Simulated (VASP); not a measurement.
# Ta2Co (Fd-3m) in VASP: single point with r2SCAN

Aim: the single point of Ta2Co with r2SCAN.

All numbers are computed with VASP 6.6.1; they aren't measurements. Logs are shortened: lines on timing, memory, paths and dates and some standing lists are left out, and cuts for length are marked.

## 1. The cell of the first run

It takes space group Fd-3m (No. 227, cubic). The conventional cell has a = 7.492 Å, b = 7.492 Å, c = 7.492 Å, α = 90.00°, β = 90.00°, γ = 90.00°. Ta (site symmetry -3m) has 6 Ta at 2.65 Å and 6 Co at 3.11 Å within 3.5 Å. Co (site symmetry -43m) has 12 Ta at 3.11 Å and 4 Co at 3.24 Å within 4.1 Å.

## 2. Single point, r2SCAN, collinear spin

POSCAR

```
Ta2Co
1.0
    0.0000000000      3.7459641128      3.7459641128
    3.7459641128      0.0000000000      3.7459641128
    3.7459641128      3.7459641128      0.0000000000
Ta Co
4 2
Direct
    0.6250000000      0.6250000000      0.6250000000
    0.1250000000      0.6250000000      0.6250000000
    0.6250000000      0.6250000000      0.1250000000
    0.6250000000      0.1250000000      0.6250000000
    0.0000000000      0.0000000000      0.0000000000
    0.2500000000      0.2500000000      0.2500000000
```

INCAR.step1

```
SYSTEM = Ta2Co
  PREC = Accurate
  ENCUT = 520
  ISMEAR = 0
  SIGMA = 0.1
  LREAL = .False.
  LASPH = .True.
  NELM = 150
  ISPIN = 2
  MAGMOM = -0.12 -0.12 -0.12 -0.12 1.79 1.79
  LMAXMIX = 4
  NBANDS = 44
  GGA = PE
  ALGO = Normal
  EDIFF = 1E-4
  LWAVE = .True.
  LCHARG = .False.
```

INCAR.step2

```
SYSTEM = Ta2Co
  PREC = Accurate
  ENCUT = 520
  EDIFF = 1E-6
  ISMEAR = 0
  SIGMA = 0.1
  LREAL = .False.
  LASPH = .True.
  NELM = 150
  ALGO = Normal
  ISIF = 2
  LWAVE = .False.
  LCHARG = .True.
  ISPIN = 2
  MAGMOM = -0.12 -0.12 -0.12 -0.12 1.79 1.79
  LORBIT = 11
  LMAXMIX = 4
  METAGGA = R2SCAN
  LMIXTAU = .True.
  LELF = .True.
  LVHAR = .True.
  NBANDS = 44
  ISTART = 1
```

KPOINTS

```
regular mesh
0
Gamma
  4 4 4
  0 0 0
```

Potentials or basis: VASP PAW PBE potentials, release 64 (Ta_pv, Co).

Launch:

```bash
cat potpaw_PBE.64/Ta_pv/POTCAR potpaw_PBE.64/Co/POTCAR > POTCAR
cp INCAR.step1 INCAR
mpirun -np 1 vasp_std > vasp.out
cp INCAR.step2 INCAR
mpirun -np 1 vasp_std > vasp.out
```

OUTCAR:

```text
SYSTEM = Ta2Co
   PREC = Accurate
   ENCUT = 520
   EDIFF = 1E-6
   ISMEAR = 0
   LREAL = .False.
   LASPH = .True.
   NELM = 150
   ISIF = 2
   ISPIN = 2
   LORBIT = 11
   METAGGA = R2SCAN
   ISTART = 1

 ion  position               nearest neighbor table
   1  0.625  0.625  0.625-   2 2.65   3 2.65   4 2.65   3 2.65   4 2.65   2 2.65   6 3.11   5 3.11
                             6 3.11   5 3.11   6 3.11   5 3.11
   2  0.125  0.625  0.625-   1 2.65   3 2.65   4 2.65   1 2.65   3 2.65   4 2.65   5 3.11   6 3.11
                             5 3.11   5 3.11   6 3.11   6 3.11
   3  0.625  0.625  0.125-   1 2.65   1 2.65   2 2.65   4 2.65   4 2.65   2 2.65   6 3.11   5 3.11
                             6 3.11   5 3.11   6 3.11   5 3.11
   4  0.625  0.125  0.625-   1 2.65   3 2.65   1 2.65   2 2.65   3 2.65   2 2.65   5 3.11   6 3.11
                             5 3.11   6 3.11   6 3.11   5 3.11
   5  0.000  0.000  0.000-   1 3.11   3 3.11   4 3.11   1 3.11   2 3.11   3 3.11   1 3.11   2 3.11
                             4 3.11   2 3.11   3 3.11   4 3.11
   6  0.250  0.250  0.250-   2 3.11   3 3.11   4 3.11   1 3.11   2 3.11   4 3.11   1 3.11   2 3.11
                             3 3.11   1 3.11   3 3.11   4 3.11

  LATTYP: Found a face centered cubic cell.
 ALAT       =     7.4919282256

  Lattice vectors:

 A1 = (   0.0000000000,   3.7459641128,   3.7459641128)
 A2 = (   3.7459641128,   0.0000000000,   3.7459641128)
 A3 = (   3.7459641128,   3.7459641128,   0.0000000000)

Analysis of symmetry for initial positions (statically):
=====================================================================
 Subroutine PRICEL returns:
 Original cell was already a primitive cell.

 Routine SETGRP: Setting up the symmetry group for a
 face centered cubic supercell.

 Subroutine GETGRP returns: Found 48 space group operations
 (whereof 24 operations were pure point group operations)
 out of a pool of 48 trial point group operations.

The static configuration has the point symmetry T_d .
 The point group associated with its full space group is O_h .

Analysis of symmetry for dynamics (positions and initial velocities):
=====================================================================
 Subroutine PRICEL returns:
 Original cell was already a primitive cell.

 Routine SETGRP: Setting up the symmetry group for a
 face centered cubic supercell.

 Subroutine GETGRP returns: Found 48 space group operations
 (whereof 24 operations were pure point group operations)
 out of a pool of 48 trial point group operations.

The dynamic configuration has the point symmetry T_d .
 The point group associated with its full space group is O_h .

Analysis of structural, dynamic, and magnetic symmetry:
=====================================================================
 Subroutine PRICEL returns:
 Original cell was already a primitive cell.

 Routine SETGRP: Setting up the symmetry group for a
 face centered cubic supercell.

 Subroutine GETGRP returns: Found 48 space group operations
 (whereof 24 operations were pure point group operations)
 out of a pool of 48 trial point group operations.

The overall configuration has the point symmetry T_d .
 The point group associated with its full space group is O_h .

 Subroutine INISYM returns: Found 48 space group operations
 (whereof 24 operations are pure point group operations),
 and found     1 'primitive' translations

----------------------------------------------------------------------------------------

                                     Primitive cell

  volume of cell :     105.1286

  direct lattice vectors                    reciprocal lattice vectors
     0.000000000  3.745964113  3.745964113    -0.133476986  0.133476986  0.133476986
     3.745964113  0.000000000  3.745964113     0.133476986 -0.133476986  0.133476986
     3.745964113  3.745964113  0.000000000     0.133476986  0.133476986 -0.133476986

  length of vectors
     5.297593252  5.297593252  5.297593252     0.231188922  0.231188922  0.231188922

  position of ions in fractional coordinates (direct lattice)
     0.625000000  0.625000000  0.625000000
     0.125000000  0.625000000  0.625000000
     0.625000000  0.625000000  0.125000000
     0.625000000  0.125000000  0.625000000
     0.000000000  0.000000000  0.000000000
     0.250000000  0.250000000  0.250000000

  ion indices of the primitive-cell ions
   primitive index   ion index
[... 44 lines left out ...]
   number of dos      NEDOS =    301   number of ions     NIONS =      6
   total plane-waves  NPLWV =  64000
   dimension x,y,z NGX =    40 NGY =   40 NGZ =   40
   dimension x,y,z NGXF=    80 NGYF=   80 NGZF=   80
   ions per type =               4   2
   NGX,Y,Z   is equivalent  to a cutoff of  12.55, 12.55, 12.55 a.u.
   NGXF,Y,Z  is equivalent  to a cutoff of  25.11, 25.11, 25.11 a.u.
 SYSTEM =  Ta2Co
   PREC   = accura    normal or accurate (medium, high low for compatibility)
   ISTART =      1    job   : 0-new  1-cont  2-samecut
   ICHARG =      0    charge: 1-file 2-atom 10-const
   ISPIN  =      2    spin polarized calculation?
   LNONCOLLINEAR =      F non collinear calculations
   LSORBIT =      F    spin-orbit coupling
   LASPH  =      T    aspherical Exc in radial PAW
   ENCUT  =  520.0 eV  38.22 Ry    6.18 a.u.   9.85  9.85  9.85*2*pi/ulx,y,z
   NELM   =    150;   NELMIN=  2; NELMDL=  0     # of ELM steps
   EDIFF  = 0.1E-05   stopping-criterion for ELM
   LREAL  =      F    real-space projection
   EDIFFG = 0.1E-04   stopping-criterion for IOM
   NSW    =      0    number of steps for IOM
   IBRION =     -1    ionic relax: 0-MD 1-quasi-New 2-CG
   NFREE  =      0    steps in history (QN), initial steepest desc. (CG)
   ISIF   =      2    stress and relaxation
   ISYM   =      2    0-nonsym 1-usesym 2-fastsym
   POTIM  = 0.5000    time-step for ionic-motion
   TEBEG  =    0.0;   TEEND  =   0.0 temperature during run
   PSTRESS=    0.0 pullay stress
   NELECT =      62.0000    total number of electrons
   NUPDOWN=      -1.0000    fix difference up-down
   EMIN   =  10.00;   EMAX   =-10.00  energy-range for DOS
   EFERMI =   0.00;   METHOD = LEGACY
   ISMEAR =     0;   SIGMA  =   0.10  broadening in eV -4-tet -1-fermi 0-gaus
   EFERMI_NEDOS =   21; number of points for ismear=-14 and -15
   IALGO  =     38    algorithm
   IMIX   =      4    mixing-type and parameters
     AMIX     =   0.40;   BMIX     =  1.00
     AMIX_MAG =   1.60;   BMIX_MAG =  1.00
  volume/ion in A,a.u.               =      17.52       118.24
  Fermi-wavevector in a.u.,A,eV,Ry     =   1.372877  2.594362 25.644160  1.884793
  Thomas-Fermi vector in A             =   2.498445
   LORBIT       =     11    0 simple, 1 ext, 2 COOP (PROOUT), +10 PAW based schemes
   METAGGA = R2SCAN    functional components
   LHFCALC =     F    Hartree Fock is set to
   AEXX    =    0.0000 exact exchange contribution
   IVDW    =     0    specifies the selected vdW correction
   LEPSILON=     F    determine dielectric tensor
   LRPA    =     F    only Hartree local field effects (RPA)
 spin polarized calculation
 Gauss-broadening in eV      SIGMA  =   0.10
  energy-cutoff  :      520.00
  volume of cell :      105.13
 maximum number of plane-waves:      2874
   NGX = 19   NGY = 19   NGZ = 19

 number of electron      62.0000006 magnetization       2.8750890

 Free energy of the ion-electron system (eV)
  ---------------------------------------------------
  ext. energy  EPLUGINS =         0.00000000
  ---------------------------------------------------
  free energy    TOTEN  =      -215.97919319 eV

  energy without entropy =     -215.97058645  energy(sigma->0) =     -215.97488982

 E-fermi :   5.5709     XC(G=0): -13.1441

 val. band max:        5.4772300265   @ k =  -0.2500   0.5000   0.2500
 cond. band min:       5.6944396145   @ k =   0.5000   0.5000   0.0000
 fundamental gap:      0.2172095880
 Fermi energy:         5.5709197371

 spin component 1

 k-point     1 :       0.0000    0.0000    0.0000
  band No.  band energies     occupation
      1     -31.2204      1.00000
      2     -30.1282      1.00000
      3     -30.1282      1.00000
      4     -30.1282      1.00000
      5     -29.7946      1.00000
      6     -29.7946      1.00000
[... 357 lines left out ...]
     42       9.0784      0.00000
     43      10.9007      0.00000
 Fermi energy:         5.5709197371

 spin component 2

 k-point     1 :       0.0000    0.0000    0.0000
  band No.  band energies     occupation
      1     -31.2576      1.00000
      2     -30.1833      1.00000
      3     -30.1833      1.00000
      4     -30.1833      1.00000
      5     -29.8446      1.00000
      6     -29.8446      1.00000
[... 357 lines left out ...]
     42       9.3437      0.00000
     43      10.8272      0.00000
 [bands above 43 left out]

------------------------ aborting loop because EDIFF is reached ----------------------------------------

  FORCE on cell =-STRESS in cart. coord.  units (eV):
  Direction    XX          YY          ZZ          XY          YZ          ZX
  --------------------------------------------------------------------------------------
  -------------------------------------------------------------------------------------
  Total        0.2598251      0.2598251      0.2598251     -0.0000000      0.0000000      0.0000000
  in kB        3.9597780      3.9597780      3.9597780     -0.0000000      0.0000000      0.0000000
  external PRESSURE =       3.9597780 kB  Pullay stress =       0.0000000 kB

 VOLUME and BASIS-vectors are now :
 -----------------------------------------------------------------------------
  energy-cutoff  :      520.00
  volume of cell :      105.13
      direct lattice vectors                 reciprocal lattice vectors
     0.000000000  3.745964113  3.745964113    -0.133476986  0.133476986  0.133476986
     3.745964113  0.000000000  3.745964113     0.133476986 -0.133476986  0.133476986
     3.745964113  3.745964113  0.000000000     0.133476986  0.133476986 -0.133476986

 POSITION                                       TOTAL-FORCE (eV/Angst)
 -----------------------------------------------------------------------------------
      4.68246      4.68246      4.68246        -0.000000      0.000000      0.000000
      4.68246      2.80947      2.80947        -0.000000      0.000000      0.000000
      2.80947      2.80947      4.68246        -0.000000      0.000000      0.000000
      2.80947      4.68246      2.80947        -0.000000     -0.000000      0.000000
      0.00000      0.00000      0.00000        -0.000000     -0.000000     -0.000000
      1.87298      1.87298      1.87298         0.000000      0.000000      0.000000
 -----------------------------------------------------------------------------------
    total drift:                                0.000000      0.000000      0.000000

  FREE ENERGIE OF THE ION-ELECTRON SYSTEM (eV)
  ---------------------------------------------------
  free  energy   TOTEN  =      -215.9791931937 eV

  energy  without entropy=     -215.9705864466  energy(sigma->0) =     -215.97488982

 total charge

# of ion       s       p       d       tot
------------------------------------------
    1        0.418   6.157   2.578   9.152
    2        0.418   6.157   2.578   9.152
    3        0.418   6.157   2.578   9.152
    4        0.418   6.157   2.578   9.152
    5        0.372   0.352   7.059   7.782
    6        0.372   0.352   7.059   7.782
--------------------------------------------------
tot          2.415  25.331  24.428  52.174

 magnetization (x)

# of ion       s       p       d       tot
------------------------------------------
    1       -0.003  -0.029  -0.059  -0.091
    2       -0.003  -0.029  -0.059  -0.091
    3       -0.003  -0.029  -0.059  -0.091
    4       -0.003  -0.029  -0.059  -0.091
    5        0.022  -0.009   1.915   1.927
    6        0.022  -0.009   1.915   1.927
--------------------------------------------------
tot          0.031  -0.135   3.593   3.489
```

Run time: 6 min. Hardware: 1 thread of AMD EPYC 7R13 (Zen 3), shared host; peak memory 0.31 GiB.

What came out:

```
Free energy                                           : -215.9792 eV
Pressure                                              : 0.4 GPa
Net moment                                            : 2.88 μB per cell
Site moments                                          : Ta -0.09; Co +1.93 μB
Valence electrons inside the program's atomic spheres : Ta 9.15; Co 7.78
```

Caveat: the k points lie up to 0.36 Å⁻¹ apart; the PAW data sets were made with another functional, which shifts forces and pressure a little; spin-orbit coupling is left out, which moves the levels of the heavy elements.
